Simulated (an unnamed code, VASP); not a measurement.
**Ta2C in VASP and in the unnamed code**

The input INCAR:

```
SYSTEM = Ta2C
PREC     = Accurate       ! precision mode
ENCUT    = 520            ! plane-wave cutoff, eV
EDIFF    = 1E-7           ! SCF threshold, eV
ISMEAR   = -1             ! smearing method
SIGMA    = 0.05           ! smearing width, eV
LREAL    = .False.        ! projectors in reciprocal space
LASPH    = .True.         ! aspherical terms in the spheres
NELM     = 60             ! most SCF steps
ALGO     = Normal         ! electronic algorithm
ISIF     = 2              ! what is computed and relaxed
LWAVE    = .False.        ! write WAVECAR
LCHARG   = .False.        ! write CHGCAR
GGA      = PS             ! functional
NBANDS   = 20             ! bands
```

KPOINTS

```
Automatic mesh
0
Gamma
  10 10 6
  0 0 0
```

The input POSCAR:

```
Ta2C
1.0
    3.0850544055      0.0000000000      0.0000000000
   -1.5425272027      2.6717354872      0.0000000000
    0.0000000000      0.0000000000      4.9132016843
Ta C
2 1
Direct
    0.6666666667      0.3333333333      0.7479900000
    0.3333333333      0.6666666667      0.2520100000
    0.0000000000      0.0000000000      0.0000000000
```

The input input.yaml:

```yaml
crystal:
  lattice:
    - [3.0850544055, 0.0, 0.0]
    - [-1.5425272027, 2.6717354872, 0.0]
    - [0.0, 0.0, 4.9132016843]
  atoms:
    - { symbol: Ta, position: [0.6666666667, 0.3333333333, 0.74799] }
    - { symbol: Ta, position: [0.3333333333, 0.6666666667, 0.25201] }
    - { symbol: C, position: [0.0, 0.0, 0.0] }
hamiltonian:
  xc: pbesol
  pseudopotentials: { kind: paw }
kpoints:
  mp_grid: { grid: [10, 10, 6] }
scf:
  occupations: { method: fermi_dirac, width: 0.05 }
output:
  forces: true
  stress: true
  eigenvalues: true
  write_density: true
  write_potential: true
  elf: true
  volumetric_format: npy
```

Change from the starting cell: volume scaled by 0.98.

Alike in both runs: task single point; functional PBEsol; k mesh 10 × 10 × 6; occupations fermi-dirac, width 0.05 eV; no spin polarisation.

|  | VASP | unnamed code |
| --- | --- | --- |
| version | VASP 6.6.1 | unnamed code |
| potentials or method | VASP PAW PBE potentials, release 64 (Ta_pv, C) | unnamed-code PAW |
| plane-wave cutoff (eV) | 520 | 420 |
| valence electrons in the cell | 26 | 30 |

```csv
,VASP,unnamed code,unnamed code less VASP
gap on the k mesh at the Fermi level (eV),none,none,-
pressure (GPa),3.3,2.7,-0.55
largest component of the traceless stress (GPa),0.44,0.42,-0.023
rms of the force components (eV/Å),0.109,0.087,-0.0224
```

Atom by atom the forces differ by 0.022 eV/Å (rms over components). A gap of «none» marks a metal or a gap that the smearing closes. With one functional, cell and mesh, what is left measures potentials, basis and numerics. The two sets of potentials don't hold the same shells in valence.

Caveats: the PAW data sets were made with another functional, which shifts forces and pressure a little (VASP); the PAW data sets come from PBE, with cores solved anew for the run's functional, which leaves a small shift of forces and pressure (unnamed code). Spin-orbit coupling is left out, which matters for the levels of Ta.

How long it took:

- unnamed code: 8.8 s of wall time on 1 thread of an Intel Xeon at 2.3 GHz, started by `dft run input.yaml --threads 1 --pin off --max-ram 3584MiB --backend cpu --events-out ev --progress --plain --runs-dir out`.

Each time is that of a single run on a host shared with other jobs, which can slow it. A run may also have computed things that aren't shown. The unnamed code was a development build. These times show the scale of the cost.
